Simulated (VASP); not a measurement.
# Sn5B2Rh6 (P1) in VASP: single point with PBE

Aim: the single point of Sn5B2Rh6 with PBE.

All numbers are computed with VASP 6.6.1; they aren't measurements. Logs are shortened: lines on timing, memory, paths and dates and some standing lists are left out, and cuts for length are marked.

**1. The cell of the first run**

The typed cell holds 13 atoms: a = 6.663 Å, b = 6.542 Å, c = 5.634 Å, α = 90.37°, β = 90.19°, γ = 60.01°.

**2. Single point, PBE**

Contents of INCAR:

```
SYSTEM = Sn5B2Rh6
PREC = Accurate ; ENCUT = 500
EDIFF = 1E-6 ; ISMEAR = -1
SIGMA = 0.1 ; LREAL = .FALSE.
LASPH = .TRUE. ; NELM = 120
ALGO = Normal ; ISIF = 2
LWAVE = .FALSE. ; LCHARG = .FALSE.
GGA = PE ; NBANDS = 95
GGA_COMPAT = .FALSE.
```

Contents of KPOINTS:

```
regular mesh
0
G
  3 3 3
  0 0 0
```

Contents of POSCAR:

```
Sn5B2Rh6
1.0
    3.3623440000      5.7521310000     -0.0112810000
   -3.2415600000      5.6823960000     -0.0213740000
    0.0085900000     -0.0160470000      5.6343950000
B Sn Rh
2 5 6
Direct
    0.9958130000      0.0023710000      0.5118220000
    0.0096590000      0.9985440000      0.9881800000
    0.0081170000      0.5677240000      0.9792250000
    0.6064990000      0.4254190000      0.9848810000
    0.4007970000      0.9599830000      0.9944450000
    0.3371900000      0.3330210000      0.4687830000
    0.6773320000      0.6555440000      0.4580430000
    0.2543320000      0.7228510000      0.2316890000
    0.7339140000      0.0314130000      0.7391100000
    0.0106050000      0.2454330000      0.2634070000
    0.2514550000      0.7352550000      0.7531270000
    0.7420080000      0.0210950000      0.2646340000
    0.9900060000      0.2654410000      0.7426000000
```

Potentials or basis: VASP PAW PBE potentials, release 64 (B, Sn_d, Rh_pv).

Launch:

```bash
cat potpaw_PBE.64/B/POTCAR potpaw_PBE.64/Sn_d/POTCAR potpaw_PBE.64/Rh_pv/POTCAR > POTCAR
mpirun -np 1 vasp_std > vasp.out
```

OUTCAR:

```text
SYSTEM = Sn5B2Rh6
   PREC = Accurate
   ENCUT = 500
   EDIFF = 1E-6
   ISMEAR = -1
   LREAL = .FALSE.
   LASPH = .TRUE.
   NELM = 120
   ISIF = 2
   GGA = PE

 ion  position               nearest neighbor table
   1  0.996  0.002  0.512-   9 2.10  13 2.14  12 2.14  10 2.16  11 2.20   8 2.37
   2  0.010  0.999  0.988-  11 2.13  13 2.19   8 2.21   9 2.23  10 2.23  12 2.32   5 2.49   4 2.74
                             3 2.82
   3  0.008  0.568  0.979-  13 2.43  10 2.65  11 2.69   8 2.72   2 2.82   9 2.98  12 3.04   4 3.24
                             7 3.35   6 3.38   6 3.47   5 3.50   7 3.54   5 3.55   4 3.61
   4  0.606  0.425  0.985-  11 2.57   8 2.58  13 2.61   9 2.66   2 2.74  10 2.82  12 2.82   5 3.05
                             7 3.20   3 3.24   7 3.48   6 3.49   3 3.61   6 3.61
   5  0.401  0.960  0.994-   2 2.49  11 2.54   8 2.59  10 2.77  13 2.84   9 2.88  12 2.92   4 3.05
                             7 3.25   6 3.49   3 3.50   3 3.55   7 3.58   6 3.74
   6  0.337  0.333  0.469-   8 2.69  12 2.69  10 2.76   9 2.83  11 2.88  13 3.00   3 3.38   3 3.47
                             4 3.49   5 3.49   4 3.61   5 3.74
   7  0.677  0.656  0.458-  10 2.71  13 2.85  12 2.86   8 2.92   9 3.09  11 3.10   4 3.20   5 3.25
                             3 3.35   4 3.48   3 3.54   5 3.58
   8  0.254  0.723  0.232-   2 2.21   1 2.37   4 2.58   5 2.59   6 2.69  11 2.70   3 2.72   7 2.92
                            11 2.94  10 2.97  12 2.97
   9  0.734  0.031  0.739-   1 2.10   2 2.23   4 2.66  12 2.67  13 2.80   6 2.83   5 2.88  12 2.96
                             3 2.98  11 3.00   7 3.09
  10  0.011  0.245  0.263-   1 2.16   2 2.23   3 2.65  13 2.70   7 2.71   6 2.76   5 2.77   4 2.82
                            12 2.83  13 2.94   8 2.97
  11  0.251  0.735  0.753-   2 2.13   1 2.20   5 2.54   4 2.57   3 2.69   8 2.70   6 2.88   8 2.94
                             9 3.00  13 3.01   7 3.10
  12  0.742  0.021  0.265-   1 2.14   2 2.32   9 2.67   6 2.69   4 2.82  10 2.83   7 2.86   5 2.92
                             9 2.96   8 2.97   3 3.04
  13  0.990  0.265  0.743-   1 2.14   2 2.19   3 2.43   4 2.61  10 2.70   9 2.80   5 2.84   7 2.85
                            10 2.94   6 3.00  11 3.01

  LATTYP: Found a triclinic cell.
 ALAT       =     6.5420021692
 B/A-ratio  =     1.0095196731
 C/A-ratio  =     0.8612691120
 COS(alpha) =     0.0030226409
 COS(beta)  =     0.0064963988
 COS(gamma) =     0.4863048519

  Lattice vectors:

 A1 = (   3.2415600000,  -5.6823960000,   0.0213740000)
 A2 = (   6.6039040000,   0.0697350000,   0.0100930000)
 A3 = (   0.0085900000,  -0.0160470000,   5.6343950000)

Analysis of symmetry for initial positions (statically):
=====================================================================
 Subroutine PRICEL returns:
 Original cell was already a primitive cell.
[... 150 lines left out ...]
   IALGO  =     38    algorithm
   IMIX   =      4    mixing-type and parameters
     AMIX     =   0.40;   BMIX     =  1.00
     AMIX_MAG =   1.60;   BMIX_MAG =  1.00
  volume/ion in A,a.u.               =      16.36       110.42
  Fermi-wavevector in a.u.,A,eV,Ry     =   1.507242  2.848275 30.909441  2.271780
  Thomas-Fermi vector in A             =   2.617854
   LORBIT       =      0    0 simple, 1 ext, 2 COOP (PROOUT), +10 PAW based schemes
   GGA     = PE    functional components
   LHFCALC =     F    Hartree Fock is set to
   AEXX    =    0.0000 exact exchange contribution
   IVDW    =     0    specifies the selected vdW correction
   LEPSILON=     F    determine dielectric tensor
   LRPA    =     F    only Hartree local field effects (RPA)
 non-spin polarized calculation
  energy-cutoff  :      500.00
  volume of cell :      212.71
 maximum number of plane-waves:      5419
 NGX is ok and might be reduce to    50
   NGX = 25   NGY = 23   NGZ = 21

 number of electron     166.0000002 magnetization

 Free energy of the ion-electron system (eV)
  ---------------------------------------------------
  ext. energy  EPLUGINS =         0.00000000
  ---------------------------------------------------
  free energy    TOTEN  =       -80.23473084 eV

  energy without entropy =      -80.06198928  energy(sigma->0) =      -80.14836006

 E-fermi :  10.5665     XC(G=0): -12.2315

 val. band max:       10.5436623758   @ k =   0.0000  -0.3333   0.3333
 cond. band min:      10.5678874855   @ k =  -0.3333  -0.3333   0.3333
 fundamental gap:      0.0242251097
 Fermi energy:        10.5665212549

 k-point     1 :       0.0000    0.0000    0.0000
  band No.  band energies     occupation
      1     -36.4174      2.00000
      2     -36.3291      2.00000
      3     -36.2932      2.00000
      4     -36.1931      2.00000
      5     -36.1762      2.00000
      6     -36.1177      2.00000
[... 1361 lines left out ...]
     94      14.3872      0.00000
     95      14.7017      0.00000

------------------------ aborting loop because EDIFF is reached ----------------------------------------

  FORCE on cell =-STRESS in cart. coord.  units (eV):
  Direction    XX          YY          ZZ          XY          YZ          ZX
  --------------------------------------------------------------------------------------
  -------------------------------------------------------------------------------------
  Total        6.9173768     11.4808171      5.9179394     -3.1221114      1.9097430     -1.5836687
  in kB       52.1037273     86.4769098     44.5756697    -23.5166663     14.3847491    -11.9286609
  external PRESSURE =      61.0521022 kB  Pullay stress =       0.0000000 kB

 VOLUME and BASIS-vectors are now :
 -----------------------------------------------------------------------------
  energy-cutoff  :      500.00
  volume of cell :      212.71
      direct lattice vectors                 reciprocal lattice vectors
     3.362344000  5.752131000 -0.011281000     0.150518858  0.085864524  0.000015070
    -3.241560000  5.682396000 -0.021374000    -0.152366823  0.089065280  0.000485955
     0.008590000 -0.016047000  5.634395000    -0.000276638  0.000509783  0.177483218

 POSITION                                       TOTAL-FORCE (eV/Angst)
 -----------------------------------------------------------------------------------
      3.34498      5.73331      2.87252         0.353563     -0.413473     -0.921757
     -3.19587      5.71382      5.54634        -0.742303     -0.971863      0.511768
     -1.80461      3.25701      5.50511        -1.462446      2.568038      0.823092
      0.66870      5.89026      5.53327         1.338867     -1.405680      0.314621
     -1.75568      7.74448      5.57806        -0.340285      3.516914     -0.066475
      0.05827      3.82440      2.63039         0.187832     -0.348205      0.660699
      0.15637      7.61381      2.55914        -0.695391      0.367987      0.867930
     -1.48602      5.56676      1.28711        -1.334326      0.025568      2.068088
      2.37219      4.38821      4.15549         0.924540     -0.936020      1.189879
     -0.75767      1.45142      1.47877         0.411003     -0.549109     -0.990489
     -1.53143      5.61233      4.22486        -0.932874     -0.547913     -2.506709
      2.42878      4.38375      1.48223         1.046334     -0.425779     -1.627484
      2.47468      7.19107      4.16726         1.245487     -0.880464     -0.323163
 -----------------------------------------------------------------------------------
    total drift:                               -0.000267     -0.001309     -0.000794

  FREE ENERGIE OF THE ION-ELECTRON SYSTEM (eV)
  ---------------------------------------------------
  free  energy   TOTEN  =       -80.2347308409 eV

  energy  without entropy=      -80.0619892786  energy(sigma->0) =      -80.14836006
```

OSZICAR:

```text
N       E                     dE             d eps       ncg     rms          rms(c)
DAV:   1     0.272436623213E+04    0.27244E+04   -0.81318E+04  2856   0.265E+03
DAV:   2     0.372677605031E+03   -0.23517E+04   -0.23065E+04  2660   0.870E+02
DAV:   3    -0.441934170193E+02   -0.41687E+03   -0.39581E+03  2730   0.278E+02
DAV:   4    -0.832680789888E+02   -0.39075E+02   -0.37852E+02  3264   0.837E+01
DAV:   5    -0.845539623457E+02   -0.12859E+01   -0.12742E+01  3064   0.158E+01    0.272E+01
DAV:   6    -0.806081889039E+02    0.39458E+01   -0.21728E+01  2971   0.190E+01    0.846E+00
DAV:   7    -0.804271942531E+02    0.18099E+00   -0.55680E+00  3192   0.117E+01    0.712E+00
DAV:   8    -0.802957837548E+02    0.13141E+00   -0.10778E+00  2885   0.593E+00    0.365E+00
DAV:   9    -0.802647767359E+02    0.31007E-01   -0.51799E-01  3184   0.529E+00    0.179E+00
DAV:  10    -0.802355103147E+02    0.29266E-01   -0.11219E-01  2992   0.219E+00    0.323E-01
DAV:  11    -0.802356231778E+02   -0.11286E-03   -0.20670E-02  2986   0.936E-01    0.292E-01
DAV:  12    -0.802346955949E+02    0.92758E-03   -0.61197E-03  2961   0.567E-01    0.106E-01
DAV:  13    -0.802347236021E+02   -0.28007E-04   -0.10728E-03  3250   0.205E-01    0.595E-02
DAV:  14    -0.802347323267E+02   -0.87246E-05   -0.26179E-04  3049   0.111E-01    0.385E-02
DAV:  15    -0.802347338238E+02   -0.14971E-05   -0.10375E-04  2832   0.596E-02    0.155E-02
DAV:  16    -0.802347315021E+02    0.23217E-05   -0.18236E-05  2760   0.289E-02    0.635E-03
DAV:  17    -0.802347308409E+02    0.66114E-06   -0.40358E-06  2328   0.135E-02
   1 F= -.80234731E+02 E0= -.80148360E+02  d E =-.172742E+00
```

stdout:

```text
POSCAR found type information on POSCAR B SnRh
 POSCAR found :  3 types and      13 ions
 scaLAPACK will be used
 LDA part: xc-table for (Slater+PW92), standard interpolation
 POSCAR, INCAR and KPOINTS ok, starting setup
 FFT: planning ... GRIDC
 FFT: planning ... GRID_SOFT
 FFT: planning ... GRID
 WAVECAR not read
 entering main loop
```

It took 5.8 min on 1 thread of Intel Xeon (Emerald Rapids), shared host; peak memory 0.43 GiB.

Results:

* Free energy: -80.2347 eV
* Pressure: 6.1 GPa
* Largest force: 3.534 eV/Å
* Band gap on the k mesh: zero (bands 83 and 84 overlap by 0.49 eV)

Forces on the atoms (eV/Å):
```
B    0.354 -0.413 -0.922
B   -0.742 -0.972  0.512
Sn  -1.462  2.568  0.823
Sn   1.339 -1.406  0.315
Sn  -0.340  3.517 -0.066
Sn   0.188 -0.348  0.661
Sn  -0.695  0.368  0.868
Rh  -1.334  0.026  2.068
Rh   0.925 -0.936  1.190
Rh   0.411 -0.549 -0.990
Rh  -0.933 -0.548 -2.507
Rh   1.046 -0.426 -1.627
Rh   1.245 -0.880 -0.323
```

Stress tensor (GPa, compression positive):
```
 5.21 -2.35 -1.19
-2.35  8.65  1.44
-1.19  1.44  4.46
```

Levels at points of the mesh, in eV from the Fermi level:
| k point | band 79 | band 80 | band 81 | band 82 | band 83 | band 84 | band 85 | band 86 | band 87 | band 88 |
| --- | --- | --- | --- | --- | --- | --- | --- | --- | --- | --- |
| (0.00, 0.00, 0.00) | -1.10 | -0.95 | -0.93 | -0.67 | -0.42 | -0.34 | 0.37 | 0.91 | 1.05 | 1.13 |

Caveat: the k points lie up to 0.37 Å⁻¹ apart; spin-orbit coupling is left out, which moves the levels of the heavy elements; forces of over 1 eV/Å act on the atoms, so gaps and moduli don't describe the material at rest.

The gap in the log of VASP goes by the Fermi energy; the results here count the filled bands.